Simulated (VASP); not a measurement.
# BiSb (wurtzite type) (P6_3mc) in VASP: notebook, part 3 of 3

VASP 6.6.1. The steps go on from the part before.

### Step 4. Electric field gradients, PBE

Contents of INCAR:

```
SYSTEM = BiSb
ALGO = Normal
EDIFF = 1E-8
ENCUT = 520
GGA = PE
ISIF = 2
ISMEAR = -1
LASPH = .TRUE.
LCHARG = .FALSE.
LEFG = .TRUE.
LREAL = .FALSE.
LWAVE = .FALSE.
NBANDS = 28
NELM = 100
PREC = Accurate
SIGMA = 0.05
```

Contents of KPOINTS:

```
k-points
0
G
  8 8 5
  0 0 0
```

Contents of POSCAR:

```
BiSb
1.0
    5.3591113348      0.0000000000      0.0000000000
   -2.6795556674      4.6411265576      0.0000000000
    0.0000000000      0.0000000000      6.8805776567
Bi Sb
2 2
Direct
    0.3333333333      0.6666666667     -0.0291290583
    0.6666666667      0.3333333333      0.4708709417
    0.3333333333      0.6666666667      0.4051290583
    0.6666666667      0.3333333333      0.9051290583
```

Potentials or basis: VASP PAW PBE potentials, release 64 (Bi_d, Sb).

Run with:

```console
$ cat potpaw_PBE.64/Bi_d/POTCAR potpaw_PBE.64/Sb/POTCAR > POTCAR
$ mpirun -np 1 vasp_std > vasp.out
```

OUTCAR:

```text
SYSTEM = BiSb
   EDIFF = 1E-8
   ENCUT = 520
   GGA = PE
   ISIF = 2
   ISMEAR = -1
   LASPH = .TRUE.
   LREAL = .FALSE.
   NELM = 100
   PREC = Accurate

 ion  position               nearest neighbor table
   1  0.333  0.667  0.971-   3 2.99   4 3.13   4 3.13   4 3.13
   2  0.667  0.333  0.471-   4 2.99   3 3.13   3 3.13   3 3.13
   3  0.333  0.667  0.405-   1 2.99   2 3.13   2 3.13   2 3.13
   4  0.667  0.333  0.905-   2 2.99   1 3.13   1 3.13   1 3.13

  LATTYP: Found a hexagonal cell.
 ALAT       =     5.3591113348
 C/A-ratio  =     1.2839027269

  Lattice vectors:

 A1 = (   5.3591113348,   0.0000000000,   0.0000000000)
 A2 = (  -2.6795556674,   4.6411265576,   0.0000000000)
 A3 = (   0.0000000000,   0.0000000000,   6.8805776567)

Analysis of symmetry for initial positions (statically):
=====================================================================
 Subroutine PRICEL returns:
 Original cell was already a primitive cell.

 Routine SETGRP: Setting up the symmetry group for a
 hexagonal supercell.

 Subroutine GETGRP returns: Found 12 space group operations
 (whereof  6 operations were pure point group operations)
 out of a pool of 24 trial point group operations.

The static configuration has the point symmetry C_3v.
 The point group associated with its full space group is C_6v.

Analysis of symmetry for dynamics (positions and initial velocities):
=====================================================================
 Subroutine PRICEL returns:
 Original cell was already a primitive cell.

 Routine SETGRP: Setting up the symmetry group for a
 hexagonal supercell.

 Subroutine GETGRP returns: Found 12 space group operations
 (whereof  6 operations were pure point group operations)
 out of a pool of 24 trial point group operations.

The dynamic configuration has the point symmetry C_3v.
 The point group associated with its full space group is C_6v.

 Subroutine INISYM returns: Found 12 space group operations
 (whereof  6 operations are pure point group operations),
 and found     1 'primitive' translations

----------------------------------------------------------------------------------------

                                     Primitive cell

  volume of cell :     171.1359

  direct lattice vectors                    reciprocal lattice vectors
     5.359111335  0.000000000  0.000000000     0.186598101  0.107732464  0.000000000
    -2.679555667  4.641126558  0.000000000     0.000000000  0.215464928  0.000000000
     0.000000000  0.000000000  6.880577657     0.000000000  0.000000000  0.145336634

  length of vectors
     5.359111335  5.359111335  6.880577657     0.215464928  0.215464928  0.145336634

  position of ions in fractional coordinates (direct lattice)
     0.333333333  0.666666667  0.970870942
     0.666666667  0.333333333  0.470870942
     0.333333333  0.666666667  0.405129058
     0.666666667  0.333333333  0.905129058

  ion indices of the primitive-cell ions
   primitive index   ion index
                 1           1
                 2           2
                 3           3
[... 88 lines left out ...]
   ISMEAR =    -1;   SIGMA  =   0.05  broadening in eV -4-tet -1-fermi 0-gaus
   EFERMI_NEDOS =   21; number of points for ismear=-14 and -15
   IALGO  =     38    algorithm
   IMIX   =      4    mixing-type and parameters
     AMIX     =   0.40;   BMIX     =  1.00
     AMIX_MAG =   1.60;   BMIX_MAG =  1.00
  volume/ion in A,a.u.               =      42.78       288.72
  Fermi-wavevector in a.u.,A,eV,Ry     =   1.008435  1.905665 13.836317  1.016941
  Thomas-Fermi vector in A             =   2.141301
   LORBIT       =      0    0 simple, 1 ext, 2 COOP (PROOUT), +10 PAW based schemes
   GGA     = PE    functional components
   LHFCALC =     F    Hartree Fock is set to
   AEXX    =    0.0000 exact exchange contribution
   IVDW    =     0    specifies the selected vdW correction
   LEPSILON=     F    determine dielectric tensor
   LRPA    =     F    only Hartree local field effects (RPA)
 non-spin polarized calculation
  energy-cutoff  :      520.00
  volume of cell :      171.14
 maximum number of plane-waves:      4633
 NGX is ok and might be reduce to    40
   NGX = 19   NGY = 19   NGZ = 25

 number of electron      40.0000006 magnetization

 Free energy of the ion-electron system (eV)
  ---------------------------------------------------
  ext. energy  EPLUGINS =         0.00000000
  ---------------------------------------------------
  free energy    TOTEN  =       -15.65730346 eV

  energy without entropy =      -15.64922616  energy(sigma->0) =      -15.65326481

 E-fermi :   4.5381     XC(G=0):  -8.1001

 val. band max:        4.5297027665   @ k =   0.0000   0.0000   0.0000
 cond. band min:       4.5564341897   @ k =   0.1250   0.0000   0.0000
 fundamental gap:      0.0267314232
 Fermi energy:         4.5381137198

 k-point     1 :       0.0000    0.0000    0.0000
  band No.  band energies     occupation
      1     -18.7102      2.00000
      2     -18.7020      2.00000
      3     -18.7005      2.00000
      4     -18.7005      2.00000
      5     -18.7000      2.00000
      6     -18.7000      2.00000
[... 733 lines left out ...]
     27       9.6052      0.00000
     28      10.0519      0.00000

 [... further k-points ...]

------------------------ aborting loop because EDIFF is reached ----------------------------------------

  FORCE on cell =-STRESS in cart. coord.  units (eV):
  Direction    XX          YY          ZZ          XY          YZ          ZX
  --------------------------------------------------------------------------------------
  -------------------------------------------------------------------------------------
  Total       -0.0596714     -0.0596714     -0.0025712     -0.0000000      0.0000000      0.0000000
  in kB       -0.5586443     -0.5586443     -0.0240720     -0.0000000      0.0000000      0.0000000
  external PRESSURE =      -0.3804536 kB  Pullay stress =       0.0000000 kB

 VOLUME and BASIS-vectors are now :
 -----------------------------------------------------------------------------
  energy-cutoff  :      520.00
  volume of cell :      171.14
      direct lattice vectors                 reciprocal lattice vectors
     5.359111335  0.000000000  0.000000000     0.186598101  0.107732464  0.000000000
    -2.679555667  4.641126558  0.000000000     0.000000000  0.215464928  0.000000000
     0.000000000  0.000000000  6.880577657     0.000000000  0.000000000  0.145336634

 POSITION                                       TOTAL-FORCE (eV/Angst)
 -----------------------------------------------------------------------------------
     -0.00000      3.09408      6.68015         0.000000     -0.000000     -0.002750
      2.67956      1.54704      3.23986        -0.000000      0.000000     -0.002750
     -0.00000      3.09408      2.78752         0.000000      0.000000      0.002750
      2.67956      1.54704      6.22781         0.000000     -0.000000      0.002750
 -----------------------------------------------------------------------------------
    total drift:                               -0.000000      0.000000      0.000949

  FREE ENERGIE OF THE ION-ELECTRON SYSTEM (eV)
  ---------------------------------------------------
  free  energy   TOTEN  =       -15.6573034599 eV

  energy  without entropy=      -15.6492261608  energy(sigma->0) =      -15.65326481

 Electric field gradients (V/A^2)
---------------------------------------------------------------------
 ion       V_xx      V_yy      V_zz      V_xy      V_xz      V_yz
---------------------------------------------------------------------
   1      22.473    22.474   -44.947     0.001     0.000    -0.000
   2      22.473    22.474   -44.947     0.001    -0.000     0.000
   3     -14.197   -14.197    28.395     0.000    -0.000     0.000
   4     -14.197   -14.197    28.395     0.000     0.000    -0.000
---------------------------------------------------------------------

 Electric field gradients after diagonalization (V/A^2)
 (convention: |V_zz| > |V_xx| > |V_yy|)
----------------------------------------------------------------------
 ion       V_xx      V_yy      V_zz     asymmetry (V_yy - V_xx)/ V_zz
----------------------------------------------------------------------
   1      22.475    22.472   -44.947       0.000
   2      22.475    22.472   -44.947       0.000
   3     -14.197   -14.197    28.395       0.000
   4     -14.197   -14.197    28.395       0.000
----------------------------------------------------------------------

           NMR quadrupolar parameters

 Cq : quadrupolar parameter    Cq=e*Q*V_zz/h
 eta: asymmetry parameters     (V_yy - V_xx)/ V_zz
 Q  : nuclear electric quadrupole moment in mb (millibarn)
----------------------------------------------------------------------
 ion       Cq(MHz)       eta       Q (mb)
----------------------------------------------------------------------
   1      -0.109       0.000       1.000
   2      -0.109       0.000       1.000
   3       0.069       0.000       1.000
   4       0.069       0.000       1.000
----------------------------------------------------------------------
```

OSZICAR:

```text
N       E                     dE             d eps       ncg     rms          rms(c)
DAV:   1     0.364603903012E+03    0.36460E+03   -0.18665E+04  1720   0.135E+03
DAV:   2     0.196412897908E+02   -0.34496E+03   -0.33859E+03  1808   0.351E+02
DAV:   3    -0.144828386681E+02   -0.34124E+02   -0.33551E+02  2112   0.131E+02
DAV:   4    -0.156892756125E+02   -0.12064E+01   -0.12043E+01  1912   0.272E+01
DAV:   5    -0.157461494432E+02   -0.56874E-01   -0.56870E-01  2340   0.554E+00    0.282E+00
DAV:   6    -0.156638598602E+02    0.82290E-01   -0.26963E-01  1964   0.222E+00    0.155E+00
DAV:   7    -0.156567940365E+02    0.70658E-02   -0.50363E-02  2048   0.995E-01    0.801E-01
DAV:   8    -0.156566675556E+02    0.12648E-03   -0.12785E-02  2036   0.566E-01    0.967E-02
DAV:   9    -0.156567993223E+02   -0.13177E-03   -0.12257E-03  1820   0.182E-01    0.508E-02
DAV:  10    -0.156572727372E+02   -0.47341E-03   -0.67875E-04  1872   0.907E-02    0.186E-02
DAV:  11    -0.156572855885E+02   -0.12851E-04   -0.40373E-05  1984   0.340E-02    0.111E-02
DAV:  12    -0.156573026051E+02   -0.17017E-04   -0.29774E-05  1804   0.181E-02    0.163E-03
DAV:  13    -0.156573031103E+02   -0.50518E-06   -0.78572E-07  2228   0.479E-03    0.889E-04
DAV:  14    -0.156573033904E+02   -0.28012E-06   -0.24127E-07  1516   0.199E-03    0.370E-04
DAV:  15    -0.156573034542E+02   -0.63727E-07   -0.36957E-08  1644   0.831E-04    0.126E-04
DAV:  16    -0.156573034647E+02   -0.10577E-07   -0.47005E-09  1220   0.512E-04    0.655E-05
DAV:  17    -0.156573034599E+02    0.48667E-08   -0.50081E-10  1020   0.190E-04
   1 F= -.15657303E+02 E0= -.15653265E+02  d E =-.807730E-02
```

stdout:

```text
POSCAR found type information on POSCAR BiSb
 POSCAR found :  2 types and       4 ions
 scaLAPACK will be used
 LDA part: xc-table for (Slater+PW92), standard interpolation
 POSCAR, INCAR and KPOINTS ok, starting setup
 FFT: planning ... GRIDC
 FFT: planning ... GRID_SOFT
 FFT: planning ... GRID
 WAVECAR not read
 entering main loop
ion   1

ion   2

ion   3

ion   4
```

Run time: 76 s. Hardware: 1 thread of Intel Xeon 6975P-C (Granite Rapids), shared host; peak memory 0.35 GiB.

What came out:

- Free energy: -15.6573 eV
- Pressure: 0.0 GPa
- Band gap on the k mesh: zero (bands 20 and 21 overlap by 0.08 eV)
- Largest electric field gradient by atom: Bi -44.9; Sb +28.4 V/Å²

Forces on the atoms (eV/Å):
```
Bi   0.000  0.000 -0.003
Bi   0.000  0.000 -0.003
Sb   0.000  0.000  0.003
Sb   0.000  0.000  0.003
```

Electric field gradients, principal values (V/Å²):
```csv
atom,least,middle,greatest (by size)
1 Bi,22.472,22.475,-44.947
2 Bi,22.472,22.475,-44.947
3 Sb,-14.197,-14.197,28.395
4 Sb,-14.197,-14.197,28.395
```

Caveat: without QUAD_EFG the Cq values of the log hold for a quadrupole moment of 1 mb, not for the nuclei; spin-orbit coupling is left out, which moves the levels of the heavy elements.

The gap in the log of VASP goes by the Fermi energy; the results here count the filled bands.